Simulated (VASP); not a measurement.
OSZICAR of a VASP run on BN (space group F-43m):

**OSZICAR**
```
       N       E                     dE             d eps       ncg     rms          rms(c)
DAV:   1    -0.601180579500E+01   -0.60118E+01   -0.40181E+03   520   0.685E+02
DAV:   2    -0.189689621171E+02   -0.12957E+02   -0.12888E+02   640   0.100E+02
DAV:   3    -0.190168588194E+02   -0.47897E-01   -0.47897E-01   568   0.772E+00
DAV:   4    -0.190168994091E+02   -0.40590E-04   -0.40590E-04   600   0.175E-01
DAV:   5    -0.190168994135E+02   -0.43222E-08   -0.43154E-08   504   0.162E-03    0.612E+00
DAV:   6    -0.183415699058E+02    0.67533E+00   -0.26383E+00   472   0.109E+01    0.335E+00
DAV:   7    -0.182731016480E+02    0.68468E-01   -0.61442E-02   600   0.220E+00    0.193E+00
DAV:   8    -0.182542469074E+02    0.18855E-01   -0.34413E-02   504   0.147E+00    0.132E-01
DAV:   9    -0.182541971843E+02    0.49723E-04   -0.44221E-04   488   0.179E-01    0.667E-02
DAV:  10    -0.182542187422E+02   -0.21558E-04   -0.67962E-05   648   0.796E-02    0.124E-02
DAV:  11    -0.182542209501E+02   -0.22080E-05   -0.46810E-06   528   0.176E-02    0.602E-03
DAV:  12    -0.182542208693E+02    0.80859E-07   -0.12581E-06   232   0.772E-03
   1 F= -.18254221E+02 E0= -.18254221E+02  d E =-.551094E-47
```

Q: Which electronic solver shows in the log?

A: It is blocked Davidson (ALGO = Normal, or the opening steps of other solvers). The INCAR had ALGO = Normal.

Q: Can the final energy be trusted as converged?

A: Only as far as the electronic loop goes: it met EDIFF = 1E-6 within NELM = 100 steps. That doesn't show convergence with the basis, and ENCUT = 320 eV is below the base run's 400 eV, so the total energy needs a check at higher cutoffs (PBEsol GGA, plane waves, VASP's PBE PAW potentials (set 64)).

The structure comes from a computed database's BN entry; how it stands against other phases isn't given here. The cell was scaled from that entry's and not relaxed: its cubic lattice constant of 3.697 Å is stretched beyond equilibrium, so the energy is that of a strained crystal. The run is one of a series of settings (ENCUT = 320 against the base run), some of them coarse on purpose.
